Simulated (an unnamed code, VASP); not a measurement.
# Fe (Fe wire along [110], 17 atoms a period) in two plane-wave programs, part 3 of 3

Aim: how closely do two programs agree when they are given the same cell, functional and k mesh? Of the first pair: The structure shown is the start of the unnamed-code relaxation below; VASP solves that cell, so the two are compared at the walk's first step.

VASP 6.6.1 and the unnamed code.

So far. Step 4 (Comparison): The forces differ by 7.2 meV/Å r.m.s., which is 1.4 % of the r.m.s. force of 0.506 eV/Å (both taken over all components). Moments aren't recorded for both runs of this pair, so they may hold unlike magnetic states. Step 5 (unnamed code: relaxation, PBE): This is the run of step 2 again, met here at its other cell.

## Step 6: VASP: single point, PBE, cell relaxed in part, pair 2

Level of this step: PBE, spin-polarised from a ferromagnetic start; plane waves and PAW (Fe) (VASP).

The same cell, functional, mesh and smearing now go to VASP, with its own data sets.

The input, INCAR:

```
SYSTEM = Fe
PREC = Accurate
ENCUT = 600
EDIFF = 1E-06
NELM = 200
ISMEAR = -1
SIGMA = 0.05
LREAL = .FALSE.
ALGO = Normal
GGA = PE
NBANDS = 119
ISPIN = 2
MAGMOM = 2.78 2.46 2.92 2.38 2.46 2.78 2.79 2.79 2.26 2.51 2.51 2.26 2.79 2.79 2.46 2.92 2.46
LASPH = .TRUE.
LMAXMIX = 4
LORBIT = 11
LWAVE = .FALSE.
LCHARG = .FALSE.
ISIF = 2
GGA_COMPAT = .FALSE.
KPAR = 4
```

The input, POSCAR:

```
Fe
1.0
   12.4600000000      0.0000000000      0.0000000000
    0.0000000000     14.8040000000      0.0000000000
    0.0000000000      0.0000000000      3.7767204757
Fe
17
Direct
    0.2565682138      0.5000151569      0.0000000000
    0.3796689629      0.3677703603      0.0000000000
    0.5000000000      0.2456914330      0.0000000000
    0.5000000000      0.5000151569      0.0000000000
    0.6203310371      0.3677703603      0.0000000000
    0.7434317862      0.5000151569      0.0000000000
    0.2598661464      0.3839356045      0.5000000000
    0.2598661464      0.6160947094      0.5000000000
    0.3852623665      0.5000151569      0.5000000000
    0.5000000000      0.3579290882      0.5000000000
    0.5000000000      0.6421012257      0.5000000000
    0.6147376335      0.5000151569      0.5000000000
    0.7401338536      0.3839356045      0.5000000000
    0.7401338536      0.6160947094      0.5000000000
    0.3796689629      0.6322599536      0.0000000000
    0.5000000000      0.7543388809      0.0000000000
    0.6203310371      0.6322599536      0.0000000000
```

The input, KPOINTS:

```
Automatic mesh
0
Gamma
1 1 20
0 0 0
```

Potentials, in the order of the species: Fe (PBE family, release 64).

Run with:

```sh
mpirun -np 4 vasp_std
```

What it wrote:

```text
[banner, memory and clock lines left out]
running    4 mpi-ranks, on    1 nodes
[...]
[... a notice as in an earlier step ...]

 LDA part: xc-table for (Slater+PW92), standard interpolation
 POSCAR, INCAR and KPOINTS ok, starting setup
[...]
entering main loop
       N       E                     dE             d eps       ncg     rms          rms(c)
DAV:   1     0.113690738995E+04    0.11369E+04   -0.55945E+04  5236   0.117E+03
DAV:   2    -0.571665245641E+02   -0.11941E+04   -0.10844E+04  5236   0.280E+02
DAV:   3    -0.136947128962E+03   -0.79781E+02   -0.70902E+02  5681   0.110E+02
DAV:   4    -0.139377200841E+03   -0.24301E+01   -0.23952E+01  5744   0.208E+01
[...]
DAV:  36    -0.123343950304E+03   -0.34501E-05   -0.73902E-07  4178   0.398E-03    0.268E-03
DAV:  37    -0.123343953228E+03   -0.29242E-05   -0.26479E-07  3885   0.205E-03    0.173E-03
DAV:  38    -0.123343953723E+03   -0.49543E-06   -0.12484E-07  3654   0.186E-03
   1 F= -.12334395E+03 E0= -.12328925E+03  d E =-.109399E+00  mag=    45.9511
```

Hardware: 4 MPI ranks of Intel Xeon 6975P-C (Granite Rapids), shared host.

Parts of OUTCAR (step 6):

```text
  Total       -0.6029030     -0.0948167      0.0973381      0.0000000      0.0000000      0.0000000
  in kB       -1.3865836     -0.2180638      0.2238626      0.0000000      0.0000000      0.0000000
  external PRESSURE =      -0.4602616 kB  Pullay stress =       0.0000000 kB

 POSITION                                       TOTAL-FORCE (eV/Angst)
 -----------------------------------------------------------------------------------
      3.19684      7.40222      0.00000        -0.007326      0.000000     -0.000000
      4.73068      5.44447      0.00000        -0.007273     -0.017315      0.000000
      6.23000      3.63722      0.00000        -0.000000      0.016259      0.000000
      6.23000      7.40222      0.00000        -0.000000      0.000000      0.000000
      7.72932      5.44447      0.00000         0.007273     -0.017315     -0.000000
      9.26316      7.40222      0.00000         0.007326      0.000000      0.000000
      3.23793      5.68378      1.88836         0.023911      0.011271      0.000000
      3.23793      9.12067      1.88836         0.023911     -0.011271      0.000000
      4.80037      7.40222      1.88836        -0.044651      0.000000      0.000000
      6.23000      5.29878      1.88836        -0.000000     -0.014021      0.000000
      6.23000      9.50567      1.88836        -0.000000      0.014021      0.000000
      7.65963      7.40222      1.88836         0.044651      0.000000      0.000000
      9.22207      5.68378      1.88836        -0.023911      0.011271      0.000000
      9.22207      9.12067      1.88836        -0.023911     -0.011271      0.000000
[...]
-----------------------------------------------------------------------------------
    total drift:                                0.000000      0.000002      0.000000

  FREE ENERGIE OF THE ION-ELECTRON SYSTEM (eV)
  ---------------------------------------------------
  free  energy   TOTEN  =      -123.3439537231 eV

  energy  without entropy=     -123.2345549257  energy(sigma->0) =     -123.28925432

 magnetization (x)
# of ion       s       p       d       tot
------------------------------------------
    1        0.007  -0.014   2.779   2.772
    2       -0.013  -0.045   2.512   2.454
    3        0.010   0.004   2.965   2.979
    4       -0.014  -0.049   2.432   2.369
    5       -0.013  -0.045   2.512   2.454
    6        0.007  -0.014   2.779   2.772
    7        0.013   0.011   2.836   2.861
    8        0.013   0.011   2.836   2.861
    9       -0.024  -0.069   2.324   2.231
   10       -0.013  -0.053   2.552   2.486
   11       -0.013  -0.053   2.552   2.486
   12       -0.024  -0.069   2.324   2.231
   13        0.013   0.011   2.836   2.861
[...]
--------------------------------------------------
tot         -0.052  -0.448  45.066  44.566

[... 1 part as in an earlier step ...]

[... 2 further parts left out ...]
[key lines of the parts left out:]
E-fermi :  -0.9656
```

## Step 7: Side by side

What differs besides the data sets and the points named for the pairs above, as far as they apply: the data sets hold 272 valence electrons in the unnamed code (on its PAW soft_1 files) and 136 in VASP; the cutoff is 420 eV in the unnamed code and 600 eV in VASP; the unnamed code's pressure holds a Pulay correction, VASP's none; site moments are counted in spheres of each program's own size. Total energies have different zeros and are not compared.

Compared:

| quantity | unnamed code | VASP | difference |
| --- | --- | --- | --- |
| pressure (GPa) | 0.00 | -0.05 | +0.04 |
| total moment (μB) | 45.85 | 45.95 | -0.10 |
| moment on Fe3 (μB) | 2.92 | 2.98 | -0.06 |
| moment on Fe16 (μB) | 2.92 | 2.98 | -0.06 |
| moment on Fe7 (μB) | 2.79 | 2.86 | -0.07 |
| moment on Fe8 (μB) | 2.79 | 2.86 | -0.07 |
| moment on Fe13 (μB) | 2.79 | 2.86 | -0.07 |
| moment on Fe14 (μB) | 2.79 | 2.86 | -0.07 |
| moment on Fe6 (μB) | 2.78 | 2.77 | +0.01 |
| moment on Fe1 (μB) | 2.78 | 2.77 | +0.01 |

The largest component of a force difference here is 26 meV/Å.

## Step 8: Results

```yaml
r_m_s_force_difference_single_point_pbe_start_cell_pair_1: 1.4 % of the r.m.s. force
difference_in_total_moment_single_point_pbe_cell_relaxed_in_part_pair_2: -0.099 μB
r_m_s_force_difference_single_point_pbe_cell_relaxed_in_part_pair_2: 9.7 meV/Å
```

What this shows: The r.m.s. force difference is 9.7 meV/Å (single point, PBE, cell relaxed in part, pair 2), within the 12 meV/Å picked in this series as the mark of a large difference. The data sets hold unlike numbers of valence electrons (272 in the unnamed code and 136 in VASP), so part of the differences may come from the potentials. Such differences can come from data sets, numerical settings and the points named under the comparisons, not from the functional's error against experiment.

[Lines on the potential files, build, host, timing and source positions are cut from VASP's logs without a mark.]

[Logs are printed without paths, hosts, clocks, repeated set-up lines and the standing remarks that a program may print on its own settings, such as how far it seeks lower states.]

[Hosts, paths, dates, database ids (printed as entryN), source tags and the programs' standing remarks are cut or masked in the printed files.]

[VASP runs that did not converge can be left out without a line of their own.]
